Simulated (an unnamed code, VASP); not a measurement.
**Two plane-wave programs on LaScF2**

Contents of INCAR:

```
SYSTEM = LaScF2
PREC = Accurate ; ENCUT = 600
EDIFF = 1E-7 ; ISMEAR = 0
SIGMA = 0.1 ; LREAL = .False.
LASPH = .True. ; NELM = 100
ALGO = Normal ; ISIF = 3
LWAVE = .False. ; LCHARG = .False.
GGA = PE ; IBRION = 2
NSW = 90 ; EDIFFG = -0.04
```

The input KPOINTS:

```
regular mesh
0
Gamma
  6 6 2
  0 0 0
```

POSCAR

```
LaScF2
1.0
    3.6379098500      0.0000000000      0.0000000000
   -1.8189549300      3.1505223500      0.0000000000
    0.0000000000      0.0000000000      7.6569771400
La Sc F
1 1 2
Direct
    0.0000000000      0.0000000000      0.5000000000
    0.0000000000      0.0000000000      0.0000000000
    0.0000000000      0.0000000000      0.2545583300
    0.0000000000      0.0000000000      0.7454416700
```

Input for the unnamed code:

```yaml
crystal:
  lattice:
    - [3.63790985, 0.0, 0.0]
    - [-1.81895493, 3.15052235, 0.0]
    - [0.0, 0.0, 7.65697714]
  atoms:
    - { symbol: La, position: [0.0, 0.0, 0.5] }
    - { symbol: Sc, position: [0.0, 0.0, 0.0] }
    - { symbol: F, position: [0.0, 0.0, 0.25455833] }
    - { symbol: F, position: [0.0, 0.0, 0.74544167] }
basis:
  ecutwfc: 420
kpoints:
  mp_grid: { grid: [6, 6, 2] }
hamiltonian:
  xc: pbe
scf:
  occupations: { method: gaussian, width: 0.1 }
  lower_state_search: "off"
output:
  forces: true
  stress: true
  eigenvalues: true
relax:
  adjacent_minimum: "off"
  f_tol: 0.04
  max_steps: 70
  cell: { stress_tol: 0.4 }
```

Alike in both runs: task relaxation of cell and atoms; functional PBE; k mesh 6 × 6 × 2; occupations gaussian, width 0.1 eV; no spin polarisation.

```csv
,VASP,unnamed code
version,VASP 6.6.1,unnamed code
potentials or method,"VASP PAW PBE potentials, release 64 (La, Sc_sv, F)","scalar-relativistic, plane waves, PAW"
plane-wave cutoff (eV),600,420
valence electrons in the cell,36,36
```

The unnamed code gave:

```
gap on the k mesh at the Fermi level, each at its own relaxed structure (eV) : none
relaxed volume (Å³/atom)                                                     : 25.94
relaxed cell length with the largest relative difference (Å)                 : 3.710
energy change over the relaxation (meV/atom)                                 : -861
```

Which values does VASP return?

gap on the k mesh at the Fermi level, each at its own relaxed structure (eV): none; relaxed volume (Å³/atom): 25.90; relaxed cell length with the largest relative difference (Å): 3.707; energy change over the relaxation (meV/atom): -857.

A gap of «none» marks a metal or a gap that the smearing closes.

Caveats: the k mesh is coarse (spacing up to 0.41 Å⁻¹), so the values aren't converged; the volume moved by over 15 % (VASP). Spin-orbit coupling is left out, which matters for the levels of La.

Cost of the runs:

- unnamed code: 53 s of wall time on 1 thread of an Intel Xeon at 2.5 GHz (Skylake/Cascade Lake), started by `dft run input.yaml --threads 1 --pin off --max-ram 2560MiB --backend cpu --events-out ev --progress --plain --runs-dir out`.

Each run was timed once on a host shared with other jobs, which can slow it. The unnamed code's time covers its whole relaxation, of 9 steps. The unnamed code was a development build. These times show the scale of the cost.
